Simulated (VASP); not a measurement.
# Ga16O23 (a cell with a defect) in VASP: single point with PBE

Aim: the single point of Ga16O23 (a cell with a defect) with PBE.

All numbers are computed with VASP 6.6.1; they aren't measurements. Logs are shortened: lines on timing, memory, paths and dates and some standing lists are left out, and cuts for length are marked.

## 1. The cell of the first run

The cell holds a defect, 39 atoms: a = 7.503 Å, b = 7.619 Å, c = 8.397 Å, α = 107.47°, β = 104.65°, γ = 67.46°.

## 2. Single point, PBE

INCAR

```
SYSTEM = Ga16O23
ALGO = Normal
EDIFF = 1E-6
ENCUT = 520
GGA = PE
ISIF = 2
ISMEAR = 0
LASPH = .TRUE.
LCHARG = .TRUE.
LELF = .TRUE.
LREAL = Auto
LUSENCCL = .FALSE.
LVHAR = .TRUE.
LWAVE = .FALSE.
NBANDS = 198
NELECT = 344.0
NELM = 80
PREC = Accurate
SIGMA = 0.01
```

KPOINTS

```
k-points
0
G
  2 2 2
  0 0 0
```

POSCAR

```
Ga16O23
1.0
   -4.7210111041      1.5185500000     -5.6300087380
   -6.1070000000     -4.5556500000      0.0000000000
   -1.3859888959      6.0742000000      5.6300087380
Ga O
16 23
Direct
    0.5403477126      0.2820136758      0.3266252696
    0.1481280278      0.7585321449      0.7808613800
    0.2721693901      0.5462758152      0.0799161258
    0.7818307197      0.0300436169      0.5892812470
    0.2133571693      0.9599762259      0.4227508072
    0.7044644276      0.4695809736      0.9196790238
    0.9674912352      0.2091348776      0.1646174495
    0.4826201058      0.7178266538      0.6675298413
    0.3481578748      0.3200908119      0.6474652364
    0.8460523250      0.8390513874      0.1951975463
    0.1032714727      0.5627871568      0.4029100406
    0.5649868142      0.1178987963      0.9195184094
    0.4007731026      0.9220484652      0.0945620430
    0.9004796833      0.4096652450      0.5843721102
    0.1356628082      0.1848041686      0.8427211136
    0.6508915623      0.6613773350      0.3359979472
    0.3238164528      0.3281051515      0.4164631811
    0.5652143710      0.0901114971      0.6846554305
    0.0610950969      0.5989114328      0.1782193193
    0.9170438325      0.4189146200      0.8218060917
    0.4301607615      0.9020900413      0.3253655849
    0.6922568279      0.6541535309      0.5720669727
    0.1854416578      0.1630792210      0.0747481269
    0.6050219851      0.0589114810      0.1432851957
    0.0964992481      0.5485889136      0.6378063596
    0.3245086229      0.3286196466      0.8997382558
    0.8409763979      0.8115051286      0.4119934527
    0.1554518829      0.1803974887      0.6001851929
    0.6605046852      0.6914694410      0.0975669850
    0.9058700376      0.4275888300      0.3431207558
    0.4174030589      0.9307049155      0.8523019446
    0.4777206989      0.5219199038      0.7582669992
    1.0011425498     -0.0003984258      0.2499261673
    0.2438149557      0.7564929307      0.5211853441
    0.7481930049      0.2520902326     -0.0002350565
    0.2342618829      0.7611932498      1.0022713528
    0.7462558670      0.2380580334      0.4994546567
   -0.0080642618      1.0021985601      0.7621257507
    0.4930009523      0.4949118258      0.2421513458
```

Potentials or basis: VASP PAW PBE potentials, release 64 (Ga_d, O).

The run is started by

```sh
$ cat potpaw_PBE.64/Ga_d/POTCAR potpaw_PBE.64/O/POTCAR > POTCAR
$ mpirun -np 1 vasp_std > vasp.out
```

OUTCAR:

```text
SYSTEM = Ga16O23
   EDIFF = 1E-6
   ENCUT = 520
   GGA = PE
   ISIF = 2
   ISMEAR = 0
   LASPH = .TRUE.
   LREAL = Auto
   NELECT = 344.0
   NELM = 80
   PREC = Accurate

 ion  position               nearest neighbor table
   1  0.540  0.282  0.327-  17 1.83  37 1.83  39 1.84  24 1.92
   2  0.148  0.759  0.781-  25 1.80  36 1.80  38 1.81   8 2.78
   3  0.272  0.546  0.080-  19 1.82  36 1.84  39 1.85  26 1.87
   4  0.782  0.030  0.589-  18 1.83  38 1.85  37 1.86  27 1.86
   5  0.213  0.960  0.423-  21 1.85  33 1.86  28 1.87  34 1.88
   6  0.704  0.470  0.920-  20 1.84  35 1.86  29 1.87  32 1.88
   7  0.967  0.209  0.165-  23 1.84  33 1.85  35 1.85  30 1.87
   8  0.483  0.718  0.668-  22 1.78  34 1.87  31 1.88  32 1.88   2 2.78
   9  0.348  0.320  0.647-  17 1.92  18 1.92  32 2.00  28 2.00  25 2.02  26 2.15
  10  0.846  0.839  0.195-  33 1.88  27 1.91  19 1.92  29 1.99  24 2.00
  11  0.103  0.563  0.403-  19 1.92  17 1.93  30 2.00  34 2.01  25 2.02  27 2.14
  12  0.565  0.118  0.920-  35 1.89  26 1.91  18 1.92  24 1.99  31 2.00
  13  0.401  0.922  0.095-  21 1.94  36 1.94  23 1.95  24 2.06  29 2.06  31 2.09
  14  0.900  0.410  0.584-  22 1.93  37 1.93  20 1.95  25 2.01  28 2.04  30 2.08
  15  0.136  0.185  0.843-  20 1.92  23 1.93  38 1.94  26 1.99  28 2.07  31 2.26
  16  0.651  0.661  0.336-  39 1.93  22 1.94  21 1.95  27 2.03  30 2.06  29 2.10
  17  0.324  0.328  0.416-   1 1.83   9 1.92  11 1.93
[... 8 lines left out ...]
  26  0.325  0.329  0.900-   3 1.87  12 1.91  15 1.99   9 2.15
  27  0.841  0.812  0.412-   4 1.86  10 1.91  16 2.03  11 2.14
  28  0.155  0.180  0.600-   5 1.87   9 2.00  14 2.04  15 2.07
  29  0.661  0.691  0.098-   6 1.87  10 1.99  13 2.06  16 2.10
  30  0.906  0.428  0.343-   7 1.87  11 2.00  16 2.06  14 2.08
  31  0.417  0.931  0.852-   8 1.88  12 2.00  13 2.09  15 2.26
  32  0.478  0.522  0.758-   6 1.88   8 1.88   9 2.00
  33  0.001  1.000  0.250-   7 1.85   5 1.86  10 1.88
  34  0.244  0.756  0.521-   8 1.87   5 1.88  11 2.01
  35  0.748  0.252  1.000-   7 1.85   6 1.86  12 1.89
  36  0.234  0.761  0.002-   2 1.80   3 1.84  13 1.94
  37  0.746  0.238  0.499-   1 1.83   4 1.86  14 1.93
  38  0.992  0.002  0.762-   2 1.81   4 1.85  15 1.94
  39  0.493  0.495  0.242-   1 1.84   3 1.85  16 1.93

  LATTYP: Found a triclinic cell.
 ALAT       =     8.3972536730
 B/A-ratio  =     2.8698922248
 C/A-ratio  =     2.5002968710
 COS(alpha) =     0.0108911025
 COS(beta)  =     0.4916610257
 COS(gamma) =     0.8705224073

  Lattice vectors:

 A1 = (   1.3859888959,  -6.0742000000,  -5.6300087380)
 A2 = (  -8.0560333123, -15.1855000000, -16.8900262140)
 A3 = (  19.7069888959,  -4.5556500000,  -5.6300087380)

Analysis of symmetry for initial positions (statically):
=====================================================================
 Subroutine PRICEL returns:
[... 190 lines left out ...]
   PSTRESS=    0.0 pullay stress
   NELECT =     344.0000    total number of electrons
   NUPDOWN=      -1.0000    fix difference up-down
   EMIN   =  10.00;   EMAX   =-10.00  energy-range for DOS
   EFERMI =   0.00;   METHOD = LEGACY
   ISMEAR =     0;   SIGMA  =   0.01  broadening in eV -4-tet -1-fermi 0-gaus
   EFERMI_NEDOS =   21; number of points for ismear=-14 and -15
   IALGO  =     38    algorithm
   IMIX   =      4    mixing-type and parameters
     AMIX     =   0.40;   BMIX     =  1.00
     AMIX_MAG =   1.60;   BMIX_MAG =  1.00
  volume/ion in A,a.u.               =      10.71        72.27
  Fermi-wavevector in a.u.,A,eV,Ry     =   1.534531  2.899843 32.038794  2.354785
  Thomas-Fermi vector in A             =   2.641446
   LORBIT       =      0    0 simple, 1 ext, 2 COOP (PROOUT), +10 PAW based schemes
   GGA     = PE    functional components
   LHFCALC =     F    Hartree Fock is set to
   AEXX    =    0.0000 exact exchange contribution
   IVDW    =     0    specifies the selected vdW correction
   LEPSILON=     F    determine dielectric tensor
   LRPA    =     F    only Hartree local field effects (RPA)
 non-spin polarized calculation
 Gauss-broadening in eV      SIGMA  =   0.01
  energy-cutoff  :      520.00
  volume of cell :      417.69
 maximum number of plane-waves:     11306
 NGX is ok and might be reduce to    56
   NGX = 27   NGY = 29   NGZ = 31

 number of electron     343.9999978 magnetization

 Free energy of the ion-electron system (eV)
  ---------------------------------------------------
  ext. energy  EPLUGINS =         0.00000000
  ---------------------------------------------------
  free energy    TOTEN  =      -240.42474100 eV

  energy without entropy =     -240.42474100  energy(sigma->0) =     -240.42474100

 E-fermi :   3.7507     XC(G=0): -11.4254

 val. band max:        3.6905623520   @ k =   0.0000   0.5000   0.5000
 cond. band min:       5.7948810705   @ k =   0.0000   0.0000   0.0000
 fundamental gap:      2.1043187185
 Fermi energy:         3.7506950860

 k-point     1 :       0.0000    0.0000    0.0000
  band No.  band energies     occupation
      1     -15.2330      2.00000
      2     -14.6166      2.00000
      3     -14.4881      2.00000
      4     -14.2187      2.00000
      5     -14.1804      2.00000
      6     -14.1263      2.00000
[... 1485 lines left out ...]
    183      10.2795      0.00000
    184      10.4997      0.00000
 [bands above 184 left out]

------------------------ aborting loop because EDIFF is reached ----------------------------------------

  FORCE on cell =-STRESS in cart. coord.  units (eV):
  Direction    XX          YY          ZZ          XY          YZ          ZX
  --------------------------------------------------------------------------------------
  -------------------------------------------------------------------------------------
  Total        2.7469734      4.5467357      6.8270012     -0.2380771     -0.1564441      0.0389640
  in kB       10.5368055     17.4403106     26.1869240     -0.9132130     -0.6000864      0.1494575
  external PRESSURE =      18.0546800 kB  Pullay stress =       0.0000000 kB

 VOLUME and BASIS-vectors are now :
 -----------------------------------------------------------------------------
  energy-cutoff  :      520.00
  volume of cell :      417.69
      direct lattice vectors                 reciprocal lattice vectors
    -4.721011104  1.518550000 -5.630008738    -0.061404945  0.082315367 -0.103926406
    -6.107000000 -4.555650000  0.000000000    -0.102341575 -0.082315367  0.063615481
    -1.385988896  6.074200000  5.630008738    -0.061404945  0.082315367  0.073693212

 POSITION                                       TOTAL-FORCE (eV/Angst)
 -----------------------------------------------------------------------------------
     -4.72594      1.51978     -1.20326        -0.001876     -0.001240      0.010349
     -6.41394      1.51244      3.56229         0.003617     -0.001535     -0.005164
     -4.73178     -1.58991     -1.08239         0.005800     -0.010910      0.005892
     -4.69125      4.62979     -1.08406         0.009662      0.007567      0.003994
     -7.45576     -1.48145      1.17889        -0.010563     -0.002548     -0.004415
     -7.46818      4.51683      1.21166        -0.005988      0.001149     -0.009910
[... 31 lines left out ...]
     -5.75266      6.12559     -1.29383         0.003455     -0.002943      0.006006
     -5.68551     -0.03512     -1.41229        -0.006220     -0.001706     -0.003400
 -----------------------------------------------------------------------------------
    total drift:                                0.014608     -0.003224      0.007416

  FREE ENERGIE OF THE ION-ELECTRON SYSTEM (eV)
  ---------------------------------------------------
  free  energy   TOTEN  =      -240.4247410020 eV

  energy  without entropy=     -240.4247410020  energy(sigma->0) =     -240.42474100
```

It took 4.2 min on 1 × NVIDIA H100 80GB with 1 thread of Intel Xeon Platinum 8481C at 2.70GHz (Sapphire Rapids), shared host; peak memory 1.6 GiB.

Results:

```
Free energy   : -240.4247 eV
Largest force : 0.041 eV/Å
```

Forces in eV/Å, atoms in the order of the input:
```
Ga  -0.002 -0.001  0.010
Ga   0.004 -0.002 -0.005
Ga   0.006 -0.011  0.006
Ga   0.010  0.008  0.004
Ga  -0.011 -0.003 -0.004
Ga  -0.006  0.001 -0.010
Ga  -0.004  0.002 -0.003
Ga  -0.023  0.002 -0.033
Ga  -0.002  0.012 -0.004
Ga  -0.008 -0.023 -0.028
Ga  -0.005 -0.014 -0.003
Ga  -0.010  0.019 -0.028
Ga   0.008  0.001  0.020
Ga  -0.003 -0.001  0.004
Ga   0.009  0.003 -0.002
Ga   0.006  0.006  0.000
O    0.021  0.002 -0.022
O    0.023  0.006 -0.019
O    0.018 -0.007 -0.020
O   -0.022 -0.006  0.013
O   -0.021  0.006  0.007
O   -0.018 -0.002  0.024
O   -0.025  0.002  0.002
O   -0.007  0.002 -0.002
O   -0.007 -0.002  0.022
O   -0.018 -0.017  0.007
O   -0.017  0.019  0.009
O    0.019  0.007  0.002
O    0.013 -0.004 -0.007
O    0.016 -0.003  0.001
O    0.011  0.000  0.005
O    0.012 -0.003  0.025
O    0.008 -0.010  0.003
O    0.015 -0.002  0.016
O    0.013  0.012  0.002
O    0.000  0.004  0.007
O   -0.002  0.001 -0.002
O    0.003 -0.003  0.006
O   -0.006 -0.002 -0.003
```

Caveat: the k points lie up to 0.46 Å⁻¹ apart; the cell carries a net charge on a neutralising background, which shifts energy and pressure; the cell is charged against a uniform background, so pressure and absolute levels hang on convention.
